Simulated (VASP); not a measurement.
A run of VASP 6.6.1 is set up as follows.

The input INCAR:

```
SYSTEM = Ba3In2Cl2O5
ALGO = Fast ; EDIFF = 1E-7
ENCUT = 520 ; GGA = PE
ISIF = 2 ; ISMEAR = 0
LASPH = .True. ; LCHARG = .False.
LREAL = .False. ; LWAVE = .False.
NBANDS = 62 ; NELM = 100
PREC = Accurate ; SIGMA = 0.1
```

Contents of KPOINTS:

```
k-points
0
Gamma
  4 4 1
  0 0 0
```

POSCAR

```
Ba3In2Cl2O5
1.0
    4.1968300000      0.0000000000      0.0000000000
   -0.0455940000      4.1356290000      0.0000000000
    0.0000000000      0.0000000000     20.9510730000
Ba In Cl O
3 2 2 5
Direct
    1.0107072483      0.0366166791      0.5345875125
    0.4531188870      0.4449475521      0.1353827081
    0.9645614657     -0.0233035894      0.3487439999
    0.4419685856      0.5307062118      0.4341665460
    0.9439322140      0.9437652652      0.0483073110
    0.4363939637      0.4965626752      0.2942778157
    0.9268435058      0.9771599435      0.1952560139
    0.9399063891      0.4643666054      0.4322047372
    0.4431342077      1.0218435938      0.4238447358
    0.4394770054      0.9484204217      0.0625903981
    0.9841764290      0.4148827180      0.0617513957
    0.4754121546      0.5358159545      0.5497757084
```

Potentials or basis: VASP PAW PBE potentials, release 64 (Ba_sv, In_d, Cl, O).

The run is started by

```bash
$ cat potpaw_PBE.64/Ba_sv/POTCAR potpaw_PBE.64/In_d/POTCAR potpaw_PBE.64/Cl/POTCAR potpaw_PBE.64/O/POTCAR > POTCAR
$ mpirun -np 1 vasp_std > vasp.out
```

Problem. What does it give for the band gap on the k mesh?

Solution. 0.11 eV, direct.

Problem. What does it give for the largest force?

Solution. 3.089 eV/Å.

Forces in eV/Å, atoms in the order of the input:
```
Ba  -0.286 -0.025  0.621
Ba   0.079  0.261  1.234
Ba  -0.810  0.639 -0.890
In   0.644 -0.966  2.862
In  -0.267 -1.885 -0.645
Cl   0.268 -0.194 -0.004
Cl   0.297 -0.326 -0.184
O    0.408  0.607 -0.497
O    0.092 -0.090 -0.167
O    0.727 -0.385 -0.486
O   -0.810  2.392 -0.386
O   -0.342 -0.028 -1.458
```

Caveat: spin-orbit coupling is left out, which moves the levels of the heavy elements. A hybrid or GW would open this gap; PBE tends to underestimate it.

Time and hardware: the PBE single point behind this (12 atoms in its input) needed 11 min of wall time on one MPI rank of Intel Xeon Platinum 8488C (Sapphire Rapids). The host was shared, so the time is rough.
